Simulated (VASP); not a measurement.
# Hf2Pd2Se2Br2O3 (P1) in VASP: settings compared, part 2 of 2

VASP 6.6.1. The steps go on from the part before.

**3. Single point, PBE**

This run uses another cell than the first one, of 20.37 Å³/atom.

INCAR

```
PREC = Accurate ; ENCUT = 520
EDIFF = 1E-6 ; ISMEAR = -1
SIGMA = 0.05 ; LREAL = False
LASPH = True ; NELM = 60
ALGO = Normal ; ISIF = 2
LWAVE = False ; LCHARG = False
GGA = PE ; NBANDS = 53
```

KPOINTS

```
regular mesh
0
Gamma
  4 4 3
```

POSCAR

```
Hf2Pd2Se2Br2O3
1.0
    5.7603754518     -0.0004708420     -0.0005693845
   -0.5229184769      5.8475823125      0.0003580587
   -1.4889509948     -0.8862113323      6.6516094834
Hf Pd Se Br O
2 2 2 2 3
Direct
    0.7454621477      0.3960575089      0.3499098733
    0.2876160215      0.4531811394      0.5940558296
    0.9081865359      0.1326881523      0.8482605970
    0.2525576590      0.9033339730      0.3588160387
    0.6344262549      0.4034080634      0.9370384638
    0.6261081469      0.7818897109      0.5302736224
    0.8528364694      0.9908827937      0.1536272581
    0.2253753472      0.8208154952      0.8621404531
    0.9603629228      0.2892475024      0.5902629774
    0.4324199414      0.2454052352      0.4087387134
    0.0746585532      0.5830904255      0.3668961732
```

Potentials or basis: VASP PAW PBE potentials, release 64 (Hf_pv, Pd, Se, Br, O).

On the command line:

```bash
cat potpaw_PBE.64/Hf_pv/POTCAR potpaw_PBE.64/Pd/POTCAR potpaw_PBE.64/Se/POTCAR potpaw_PBE.64/Br/POTCAR potpaw_PBE.64/O/POTCAR > POTCAR
mpirun -np 1 vasp_std > vasp.out
```

OUTCAR:

```text
PREC = Accurate
   ENCUT = 520
   EDIFF = 1E-6
   ISMEAR = -1
   LREAL = False
   LASPH = True
   NELM = 60
   ISIF = 2
   GGA = PE

 ion  position               nearest neighbor table
   1  0.745  0.396  0.350-   9 2.03  10 2.08  11 2.08   6 2.68   5 2.78   7 2.79   2 3.18   2 3.44

   2  0.288  0.453  0.594-  10 2.03  11 2.03   9 2.03   6 2.76   8 2.78   5 2.80   1 3.18   4 3.24
                             4 3.42   1 3.44   3 3.61
   3  0.908  0.133  0.848-   9 2.15   7 2.41   5 2.46   8 2.69   6 2.92   2 3.61
   4  0.253  0.903  0.359-  11 2.07  10 2.13   6 2.43   7 2.55   2 3.24   2 3.42
   5  0.634  0.403  0.937-   3 2.46   1 2.78   2 2.80
   6  0.626  0.782  0.530-   4 2.43   1 2.68   2 2.76   3 2.92
   7  0.853  0.991  0.154-   3 2.41   4 2.55   1 2.79
   8  0.225  0.821  0.862-   3 2.69   2 2.78
   9  0.960  0.289  0.590-   2 2.03   1 2.03   3 2.15
  10  0.432  0.245  0.409-   2 2.03   1 2.08   4 2.13
  11  0.075  0.583  0.367-   2 2.03   4 2.07   1 2.08

  LATTYP: Found a triclinic cell.
 ALAT       =    10.6097885910
 B/A-ratio  =     1.2754169031
 C/A-ratio  =     0.6478537267
 COS(alpha) =     0.0023882451
 COS(beta)  =     0.5905490960
 COS(gamma) =     0.7758151064

[... 205 lines left out ...]
 k-point     1 :       0.0000    0.0000    0.0000
  band No.  band energies     occupation
      1     -28.2914      2.00000
      2     -28.0896      2.00000
      3     -28.0790      2.00000
      4     -27.9852      2.00000
      5     -27.9576      2.00000
      6     -27.8397      2.00000
[... 1333 lines left out ...]
     52       8.1170      0.00000
     53       8.4537      0.00000

 [... further k-points ...]
[... 5 lines left out ...]
  --------------------------------------------------------------------------------------
  -------------------------------------------------------------------------------------
  Total       -1.0561620     -0.7061050     -0.7190200     -0.1453779      0.0228154     -0.0360464
  in kB       -7.5526085     -5.0493529     -5.1417084     -1.0395969      0.1631530     -0.2577675
  external PRESSURE =      -5.9145566 kB  Pullay stress =       0.0000000 kB

 VOLUME and BASIS-vectors are now :
 -----------------------------------------------------------------------------
  energy-cutoff  :      520.00
  volume of cell :      224.05
      direct lattice vectors                 reciprocal lattice vectors
     5.760375452 -0.000470842 -0.000569384     0.173605110  0.015522084  0.040929244
    -0.522918477  5.847582313  0.000358059     0.000016231  0.171010902  0.022787863
    -1.488950995 -0.886211332  6.651609483     0.000014860 -0.000007877  0.150341830

 POSITION                                       TOTAL-FORCE (eV/Angst)
 -----------------------------------------------------------------------------------
      3.56604      2.00553      2.32718         0.073762     -0.042045      0.129459
      0.53528      2.12342      3.95143        -0.090189     -0.023124     -0.155247
      3.89909      0.02374      5.64183         0.008996     -0.000678     -0.023346
      0.44820      4.96421      2.38688        -0.003940      0.008526     -0.001050
      2.04838      1.52825      6.23260        -0.018648      0.008467      0.004425
      2.40820      4.10194      3.52710         0.000671     -0.043265      0.004582
      4.16576      5.65772      1.02174        -0.014784      0.019420      0.019061
     -0.41466      4.03564      5.73479         0.013283     -0.027029     -0.021601
      4.50193      1.16785      3.92576         0.049377      0.111268     -0.090811
      1.75398      1.07259      2.71861         0.042790      0.119807      0.049190
     -0.42114      3.08449      2.44062        -0.061317     -0.131348      0.085339
 -----------------------------------------------------------------------------------
    total drift:                               -0.000368      0.000177     -0.000728

  FREE ENERGIE OF THE ION-ELECTRON SYSTEM (eV)
  ---------------------------------------------------
  free  energy   TOTEN  =       -71.2206561109 eV

  energy  without entropy=      -71.2144626845  energy(sigma->0) =      -71.21755940
```

OSZICAR:

```text
N       E                     dE             d eps       ncg     rms          rms(c)
DAV:   1     0.572737149440E+03    0.57274E+03   -0.41663E+04  2756   0.145E+03
DAV:   2    -0.294553199038E+02   -0.60219E+03   -0.57888E+03  3205   0.339E+02
DAV:   3    -0.802195833026E+02   -0.50764E+02   -0.50120E+02  3315   0.901E+01
DAV:   4    -0.812695767734E+02   -0.10500E+01   -0.10447E+01  3280   0.139E+01
DAV:   5    -0.812946982390E+02   -0.25121E-01   -0.25095E-01  3311   0.200E+00    0.737E+01
DAV:   6    -0.719792790944E+02    0.93154E+01   -0.50907E+01  3186   0.342E+01    0.548E+01
DAV:   7    -0.717204396455E+02    0.25884E+00   -0.10306E+01  3240   0.277E+01    0.302E+01
DAV:   8    -0.716539901963E+02    0.66449E-01   -0.61914E+00  2985   0.166E+01    0.619E+00
DAV:   9    -0.712306546816E+02    0.42334E+00   -0.19699E+00  3041   0.957E+00    0.241E+00
DAV:  10    -0.712289726568E+02    0.16820E-02   -0.29813E-01  3178   0.318E+00    0.184E+00
DAV:  11    -0.712221989827E+02    0.67737E-02   -0.52256E-02  3072   0.176E+00    0.819E-01
DAV:  12    -0.712206910954E+02    0.15079E-02   -0.15531E-02  3337   0.838E-01    0.400E-01
DAV:  13    -0.712206182222E+02    0.72873E-04   -0.23685E-03  3248   0.260E-01    0.134E-01
DAV:  14    -0.712206500814E+02   -0.31859E-04   -0.31786E-04  3176   0.899E-02    0.495E-02
DAV:  15    -0.712206544806E+02   -0.43992E-05   -0.33287E-05  3592   0.384E-02    0.272E-02
DAV:  16    -0.712206560559E+02   -0.15753E-05   -0.94693E-06  3208   0.166E-02    0.193E-02
DAV:  17    -0.712206561109E+02   -0.55044E-07   -0.46462E-06  3080   0.107E-02
   1 F= -.71220656E+02 E0= -.71217559E+02  d E =-.619343E-02
```

stdout:

```text
POSCAR found type information on POSCAR HfPdSeBrO
 POSCAR found :  5 types and      11 ions
 scaLAPACK will be used
 LDA part: xc-table for (Slater+PW92), standard interpolation
 POSCAR, INCAR and KPOINTS ok, starting setup
 FFT: planning ... GRIDC
 FFT: planning ... GRID_SOFT
 FFT: planning ... GRID
 WAVECAR not read
 entering main loop
```

Wall time 12 min (1 thread of Intel Xeon 8259CL, shared host); peak memory 0.56 GiB.

What came out:

| Item | Value |
| --- | --- |
| Free energy | -71.2207 eV |
| Pressure | -0.6 GPa |
| Largest force | 0.181 eV/Å |
| Band gap on the k mesh | 0.19 eV (least direct gap 0.33 eV) |

Forces on the atoms (eV/Å):
```
Hf   0.074 -0.042  0.129
Hf  -0.090 -0.023 -0.155
Pd   0.009 -0.001 -0.023
Pd  -0.004  0.009 -0.001
Se  -0.019  0.008  0.004
Se   0.001 -0.043  0.005
Br  -0.015  0.019  0.019
Br   0.013 -0.027 -0.022
O    0.049  0.111 -0.091
O    0.043  0.120  0.049
O   -0.061 -0.131  0.085
```

Stress tensor (GPa, compression positive):
```
-0.76 -0.10 -0.03
-0.10 -0.50  0.02
-0.03  0.02 -0.51
```

Caveat: spin-orbit coupling is left out, which moves the levels of the heavy elements; an odd mesh through Γ misses points on the zone boundary, where band edges can lie.
